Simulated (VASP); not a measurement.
# Li45Se in VASP: single point with PBE

Aim: the single point of Li45Se with PBE.

All numbers are computed with VASP 6.6.1; they aren't measurements. Logs are shortened: lines on timing, memory, paths and dates and some standing lists are left out, and cuts for length are marked.

### Step 1. The cell of the first run

The cell holds a slab with vacuum, 46 atoms: a = 10.470 Å, b = 10.470 Å, c = 26.667 Å, α = 90.00°, β = 90.00°, γ = 90.00°.

### Step 2. Single point, PBE

INCAR reads:

```
PREC     = Accurate       # precision mode
ENCUT    = 520            # plane-wave cutoff, eV
EDIFF    = 1E-6           # SCF threshold, eV
ISMEAR   = -1             # smearing method
SIGMA    = 0.1            # smearing width, eV
LREAL    = Auto         
LASPH    = True           # aspherical terms in the spheres
NELM     = 60             # most SCF steps
ALGO     = Normal         # electronic algorithm
ISIF     = 2              # what is computed and relaxed
LWAVE    = False          # write WAVECAR
LCHARG   = False          # write CHGCAR
LDIPOL   = True         
IDIPOL   = 3            
DIPOL    = 0.5 0.5 0.467
GGA      = PE             # functional
NBANDS   = 100            # bands
KPAR     = 2            
NCORE    = 2
```

KPOINTS reads:

```
Automatic mesh
0
Gamma
  3 3 1
```

POSCAR reads:

```
Li45Se
1.0
   10.4700000000      0.0000000000      0.0000000000
    0.0000000000     10.4700000000      0.0000000000
    0.0000000000      0.0000000000     26.6672878728
Li Se
45 1
Direct
    0.0000000000      0.0000000000      0.3374921380
    0.1666666667      0.1666666667      0.4029281137
   -0.0035059869      0.0000000000      0.4628557497
    0.1666666667      0.1454842032      0.5349204600
   -0.0525487645      0.0000000000      0.5927327685
    0.0000000000      0.3333333333      0.3374921380
    0.1666666667      0.5000000000      0.4029281137
    0.0090897572      0.3306197167      0.4669097530
    0.1666666667      0.5000000000      0.5295496059
   -0.0046743939      0.3260366878      0.5920492386
    0.0000000000      0.6666666667      0.3374921380
    0.1666666667      0.8333333333      0.4029281137
    0.0090897572      0.6693802833      0.4669097530
    0.1666666667      0.8545157968      0.5349204600
   -0.0046743939      0.6739633122      0.5920492386
    0.3333333333      0.0000000000      0.3374921380
    0.5000000000      0.1666666667      0.4029281137
    0.3368393203      0.0000000000      0.4628557497
    0.5084628993      0.1755281570      0.5197509374
    0.3858820979      0.0000000000      0.5927327685
    0.3333333333      0.3333333333      0.3374921380
    0.5000000000      0.5000000000      0.4029281137
    0.3242435762      0.3306197167      0.4669097530
    0.4983205372      0.5000000000      0.5258268997
    0.3380077272      0.3260366878      0.5920492386
    0.3333333333      0.6666666667      0.3374921380
    0.5000000000      0.8333333333      0.4029281137
    0.3242435762      0.6693802833      0.4669097530
    0.5084628993      0.8244718430      0.5197509374
    0.3380077272      0.6739633122      0.5920492386
    0.6666666667      0.0000000000      0.3374921380
    0.8333333333      0.1666666667      0.4029281137
    0.6666666667      0.0000000000      0.4612750535
    0.8248704340      0.1755281570      0.5197509374
    0.6666666667      0.0000000000      0.5811990553
    0.6666666667      0.3333333333      0.3374921380
    0.8333333333      0.5000000000      0.4029281137
    0.6666666667      0.3413160213      0.4605675220
    0.8350127961      0.5000000000      0.5258268997
    0.6666666667      0.3265673972      0.5908399684
    0.6666666667      0.6666666667      0.3374921380
    0.8333333333      0.8333333333      0.4029281137
    0.6666666667      0.6586839787      0.4605675220
    0.8248704340      0.8244718430      0.5197509374
    0.6666666667      0.6734326028      0.5908399684
    0.1666666667      0.0000000000      0.6099559972
```

Potentials or basis: VASP PAW PBE potentials, release 64 (Li_sv, Se).

Run with:

```console
cat potpaw_PBE.64/Li_sv/POTCAR potpaw_PBE.64/Se/POTCAR > POTCAR
mpirun -np 4 vasp_std > vasp.out
```

OUTCAR:

```text
PREC = Accurate
   ENCUT = 520
   EDIFF = 1E-6
   ISMEAR = -1
   LREAL = Auto
   LASPH = True
   NELM = 60
   ISIF = 2
   GGA = PE

 ion  position               nearest neighbor table
   1  0.000  0.000  0.337-
   2  0.167  0.167  0.403-
   3  0.996  0.000  0.463-
   4  0.167  0.145  0.535-  46 2.51
   5  0.947  0.000  0.593-  46 2.34
   6  0.000  0.333  0.337-
   7  0.167  0.500  0.403-
   8  0.009  0.331  0.467-
   9  0.167  0.500  0.530-
  10  0.995  0.326  0.592-
  11  0.000  0.667  0.337-
  12  0.167  0.833  0.403-
  13  0.009  0.669  0.467-
  14  0.167  0.855  0.535-  46 2.51
  15  0.995  0.674  0.592-
  16  0.333  0.000  0.337-
  17  0.500  0.167  0.403-
  18  0.337  0.000  0.463-
  19  0.508  0.176  0.520-
  20  0.386  0.000  0.593-  46 2.34
  21  0.333  0.333  0.337-
  22  0.500  0.500  0.403-
  23  0.324  0.331  0.467-
  24  0.498  0.500  0.526-
  25  0.338  0.326  0.592-
  26  0.333  0.667  0.337-
[... 17 lines left out ...]
  44  0.825  0.824  0.520-
  45  0.667  0.673  0.591-
  46  0.167  0.000  0.610-  20 2.34   5 2.34  14 2.51   4 2.51

  LATTYP: Found a simple tetragonal cell.
 ALAT       =    10.4700000000
 C/A-ratio  =     2.5470188990

  Lattice vectors:

 A1 = (  10.4700000000,   0.0000000000,   0.0000000000)
 A2 = (   0.0000000000,  10.4700000000,   0.0000000000)
 A3 = (   0.0000000000,   0.0000000000,  26.6672878728)

Analysis of symmetry for initial positions (statically):
=====================================================================
 Subroutine PRICEL returns:
 Original cell was already a primitive cell.

 Routine SETGRP: Setting up the symmetry group for a
 simple tetragonal supercell.

 Subroutine GETGRP returns: Found  4 space group operations
 (whereof  2 operations were pure point group operations)
 out of a pool of 16 trial point group operations.

The static configuration has the point symmetry C_1h.
 The point group associated with its full space group is C_2v.

Analysis of symmetry for dynamics (positions and initial velocities):
=====================================================================
 Subroutine PRICEL returns:
 Original cell was already a primitive cell.

 Routine SETGRP: Setting up the symmetry group for a
 simple tetragonal supercell.

 Subroutine GETGRP returns: Found  4 space group operations
 (whereof  2 operations were pure point group operations)
 out of a pool of 16 trial point group operations.

The dynamic configuration has the point symmetry C_1h.
 The point group associated with its full space group is C_2v.

 Subroutine INISYM returns: Found  4 space group operations
 (whereof  2 operations are pure point group operations),
 and found     1 'primitive' translations

----------------------------------------------------------------------------------------

                                     Primitive cell

  volume of cell :    2923.2921

  direct lattice vectors                    reciprocal lattice vectors
    10.470000000  0.000000000  0.000000000     0.095510984  0.000000000  0.000000000
     0.000000000 10.470000000  0.000000000     0.000000000  0.095510984  0.000000000
     0.000000000  0.000000000 26.667287873     0.000000000  0.000000000  0.037499126

  length of vectors
    10.470000000 10.470000000 26.667287873     0.095510984  0.095510984  0.037499126

  position of ions in fractional coordinates (direct lattice)
     0.000000000  0.000000000  0.337492138
     0.166666667  0.166666667  0.402928114
     0.996494013  0.000000000  0.462855750
     0.166666667  0.145484203  0.534920460
     0.947451235  0.000000000  0.592732768
     0.000000000  0.333333333  0.337492138
[... 38 lines left out ...]
     0.666666667  0.673432603  0.590839968
     0.166666667  0.000000000  0.609955997

  ion indices of the primitive-cell ions
   primitive index   ion index
                 1           1
                 2           2
                 3           3
                 4           4
                 5           5
                 6           6
[... 38 lines left out ...]
                45          45
                46          46

----------------------------------------------------------------------------------------

 KPOINTS: Automatic mesh

Automatic generation of k-mesh.
 Grid dimensions read from file:
 generate k-points for:    3    3    1

 Generating k-lattice:

  Cartesian coordinates                     Fractional coordinates (reciprocal lattice)
     0.031836995  0.000000000  0.000000000     0.333333333  0.000000000  0.000000000
     0.000000000  0.031836995  0.000000000     0.000000000  0.333333333  0.000000000
     0.000000000  0.000000000  0.037499126     0.000000000  0.000000000  1.000000000

  Length of vectors
     0.031836995  0.031836995  0.037499126

  Shift w.r.t. Gamma in fractional coordinates (k-lattice)
     0.000000000  0.000000000  0.000000000

 Subroutine IBZKPT returns following result:
 ===========================================

 Found      4 irreducible k-points:

 Following reciprocal coordinates:
            Coordinates               Weight
  0.000000  0.000000  0.000000      1.000000
  0.333333  0.000000  0.000000      2.000000
  0.000000  0.333333  0.000000      2.000000
  0.333333  0.333333  0.000000      4.000000
   k-points           NKPTS =      4   k-points in BZ     NKDIM =      4   number of bands    NBANDS=    100
   number of dos      NEDOS =    301   number of ions     NIONS =     46
   total plane-waves  NPLWV = ******
   dimension x,y,z NGX =    80 NGY =   80 NGZ =  200
   dimension x,y,z NGXF=   160 NGYF=  160 NGZF=  400
   ions per type =              45   1
   NGX,Y,Z   is equivalent  to a cutoff of  12.70, 12.70, 12.47 a.u.
   NGXF,Y,Z  is equivalent  to a cutoff of  25.41, 25.41, 24.94 a.u.
 SYSTEM =  unknown system
   PREC   = accura    normal or accurate (medium, high low for compatibility)
   ISTART =      0    job   : 0-new  1-cont  2-samecut
   ICHARG =      2    charge: 1-file 2-atom 10-const
   ISPIN  =      1    spin polarized calculation?
   LNONCOLLINEAR =      F non collinear calculations
   LSORBIT =      F    spin-orbit coupling
   LASPH  =      T    aspherical Exc in radial PAW
   ENCUT  =  520.0 eV  38.22 Ry    6.18 a.u.  19.47 19.47 49.58*2*pi/ulx,y,z
   NELM   =     60;   NELMIN=  2; NELMDL= -5     # of ELM steps
   EDIFF  = 0.1E-05   stopping-criterion for ELM
   LREAL  =      T    real-space projection
   EDIFFG = 0.1E-04   stopping-criterion for IOM
   NSW    =      0    number of steps for IOM
   IBRION =     -1    ionic relax: 0-MD 1-quasi-New 2-CG
   NFREE  =      0    steps in history (QN), initial steepest desc. (CG)
   ISIF   =      2    stress and relaxation
   ISYM   =      2    0-nonsym 1-usesym 2-fastsym
   POTIM  = 0.5000    time-step for ionic-motion
   TEBEG  =    0.0;   TEEND  =   0.0 temperature during run
   PSTRESS=    0.0 pullay stress
   NELECT =     141.0000    total number of electrons
   NUPDOWN=      -1.0000    fix difference up-down
   EMIN   =  10.00;   EMAX   =-10.00  energy-range for DOS
   EFERMI =   0.00;   METHOD = LEGACY
   ISMEAR =    -1;   SIGMA  =   0.10  broadening in eV -4-tet -1-fermi 0-gaus
   EFERMI_NEDOS =   21; number of points for ismear=-14 and -15
   IALGO  =     38    algorithm
   IMIX   =      4    mixing-type and parameters
     AMIX     =   0.40;   BMIX     =  1.00
     AMIX_MAG =   1.60;   BMIX_MAG =  1.00
  volume/ion in A,a.u.               =      63.55       428.86
  Fermi-wavevector in a.u.,A,eV,Ry     =   0.595923  1.126132  4.831765  0.355125
  Thomas-Fermi vector in A             =   1.646073
   LORBIT       =      0    0 simple, 1 ext, 2 COOP (PROOUT), +10 PAW based schemes
   GGA     = PE    functional components
   LHFCALC =     F    Hartree Fock is set to
   AEXX    =    0.0000 exact exchange contribution
   IVDW    =     0    specifies the selected vdW correction
   LEPSILON=     F    determine dielectric tensor
   LRPA    =     F    only Hartree local field effects (RPA)
 non-spin polarized calculation
  energy-cutoff  :      520.00
  volume of cell :     2923.29
 maximum number of plane-waves:     78747
 NGX is ok and might be reduce to    80
   NGX = 39   NGY = 39   NGZ = 99

 dipolmoment           0.000000      0.000000     -0.474350 electrons x Angstroem

 number of electron     140.9999879 magnetization

 dipolmoment           0.000000      0.000000      0.107933 electrons x Angstroem

 Free energy of the ion-electron system (eV)
  ---------------------------------------------------
  ext. energy  EPLUGINS =         0.00000000
  ---------------------------------------------------
  free energy    TOTEN  =       -85.99903180 eV

  energy without entropy =      -85.28362556  energy(sigma->0) =      -85.64132868

 E-fermi :  -1.7253     XC(G=0):  -2.9372

 val. band max:       -1.7325914771   @ k =   0.3333   0.3333   0.0000
 cond. band min:      -1.6527292243   @ k =   0.3333   0.3333   0.0000
 fundamental gap:      0.0798622527
 Fermi energy:        -1.7253410275

 k-point     1 :       0.0000    0.0000    0.0000
  band No.  band energies     occupation
      1     -49.2707      2.00000
      2     -49.2704      2.00000
      3     -49.2703      2.00000
      4     -49.2700      2.00000
      5     -49.0669      2.00000
      6     -49.0662      2.00000
[... 74 lines left out ...]
     81      -0.8796      0.00042
     82      -0.8225      0.00024

 k-point     2 :       0.3333    0.0000    0.0000
  band No.  band energies     occupation
      1     -49.2707      2.00000
      2     -49.2704      2.00000
      3     -49.2703      2.00000
      4     -49.2700      2.00000
      5     -49.0669      2.00000
      6     -49.0662      2.00000
[... 74 lines left out ...]
     81      -0.8044      0.00020
     82      -0.7333      0.00010

 k-point     3 :       0.0000    0.3333    0.0000
  band No.  band energies     occupation
      1     -49.2707      2.00000
      2     -49.2704      2.00000
      3     -49.2703      2.00000
      4     -49.2700      2.00000
      5     -49.0668      2.00000
      6     -49.0662      2.00000
[... 74 lines left out ...]
     81      -0.8205      0.00024
     82      -0.7954      0.00018

 k-point     4 :       0.3333    0.3333    0.0000
  band No.  band energies     occupation
      1     -49.2707      2.00000
      2     -49.2704      2.00000
      3     -49.2703      2.00000
      4     -49.2700      2.00000
      5     -49.0668      2.00000
      6     -49.0662      2.00000
[... 74 lines left out ...]
     81      -1.0345      0.00200
     82      -1.0153      0.00165
 [bands above 82 left out]

------------------------ aborting loop because EDIFF is reached ----------------------------------------

 vacuum level on the upper side and lower side of the slab       (xc-potential included)         0.020        -0.153

  FORCE on cell =-STRESS in cart. coord.  units (eV):
  Direction    XX          YY          ZZ          XY          YZ          ZX
  --------------------------------------------------------------------------------------
  -------------------------------------------------------------------------------------
  Total       -4.2067203     -7.4859643     -0.4048211      0.0000000      0.0000000      0.0000000
  in kB       -2.3055896     -4.1028545     -0.2218715      0.0000000      0.0000000      0.0000000
  external PRESSURE =      -2.2101052 kB  Pullay stress =       0.0000000 kB

 VOLUME and BASIS-vectors are now :
 -----------------------------------------------------------------------------
  energy-cutoff  :      520.00
  volume of cell :     2923.29
      direct lattice vectors                 reciprocal lattice vectors
    10.470000000  0.000000000  0.000000000     0.095510984  0.000000000  0.000000000
     0.000000000 10.470000000  0.000000000     0.000000000  0.095510984  0.000000000
     0.000000000  0.000000000 26.667287873     0.000000000  0.000000000  0.037499126

 POSITION                                       TOTAL-FORCE (eV/Angst)
 -----------------------------------------------------------------------------------
      0.00000      0.00000      9.00000        -0.003713     -0.000000     -0.010231
      1.74500      1.74500     10.74500        -0.000000     -0.041811      0.042750
     10.43329      0.00000     12.34311         0.003558     -0.000000      0.002306
      1.74500      1.52322     14.26488        -0.000000     -0.002631     -0.004698
      9.91981      0.00000     15.80658        -0.008327     -0.000000      0.003892
      0.00000      3.49000      9.00000         0.000766      0.000141     -0.003361
[... 38 lines left out ...]
      6.98000      7.05084     15.75610        -0.000000      0.000855      0.001722
      1.74500      0.00000     16.26587        -0.000000     -0.000000      0.011646
 -----------------------------------------------------------------------------------
    total drift:                                0.000104      0.000000      0.009163

  FREE ENERGIE OF THE ION-ELECTRON SYSTEM (eV)
  ---------------------------------------------------
  free  energy   TOTEN  =       -85.9990317962 eV

  energy  without entropy=      -85.2836255633  energy(sigma->0) =      -85.64132868

 vacuum level on the upper side and lower side of the slab         1.328         1.152
```

Wall time 24 min (4 MPI ranks of AMD EPYC 7R43 (Zen 3), shared host); peak memory 1.4 GiB.

Results:

| Quantity | Value |
| --- | --- |
| Free energy | -85.9990 eV |
| Largest force | 0.158 eV/Å |
| Band gap on the k mesh | zero (an odd number of electrons rules out a gap without spin polarisation) |

Forces on the atoms (eV/Å):
```
Li  -0.004  0.000 -0.010
Li   0.000 -0.042  0.043
Li   0.004  0.000  0.002
Li   0.000 -0.003 -0.005
Li  -0.008  0.000  0.004
Li   0.001  0.000 -0.003
Li   0.000  0.000 -0.031
Li   0.003  0.004 -0.001
Li   0.000  0.000  0.004
Li  -0.002 -0.001  0.003
Li   0.001  0.000 -0.003
Li   0.000  0.042  0.043
Li   0.003 -0.004 -0.001
Li   0.000  0.003 -0.005
Li  -0.002  0.001  0.003
Li   0.004  0.000 -0.010
Li   0.008  0.054 -0.019
Li  -0.004  0.000  0.002
Li   0.004  0.001  0.001
Li   0.008  0.000  0.004
Li  -0.001  0.000 -0.003
Li  -0.156  0.000  0.026
Li  -0.003  0.004 -0.001
Li  -0.001  0.000 -0.002
Li   0.002 -0.001  0.003
Li  -0.001  0.000 -0.003
Li   0.008 -0.054 -0.019
Li  -0.003 -0.004 -0.001
Li   0.004 -0.001  0.001
Li   0.002  0.001  0.003
Li   0.000  0.000 -0.008
Li  -0.008  0.054 -0.019
Li   0.000  0.000 -0.002
Li  -0.004  0.001  0.001
Li   0.000  0.000  0.007
Li   0.000  0.012 -0.010
Li   0.156  0.000  0.026
Li   0.000  0.002 -0.001
Li   0.001  0.000 -0.002
Li   0.000 -0.001  0.002
Li   0.000 -0.012 -0.010
Li  -0.008 -0.054 -0.019
Li   0.000 -0.002 -0.001
Li  -0.004 -0.001  0.001
Li   0.000  0.001  0.002
Se   0.000  0.000  0.012
```

Caveat: the cutoff is under 1.25 times the usual one of these potentials, so pressure, stress and relaxed cells hold a basis-set (Pulay) error.

The gap in the log of VASP goes by the Fermi energy; the results here count the filled bands.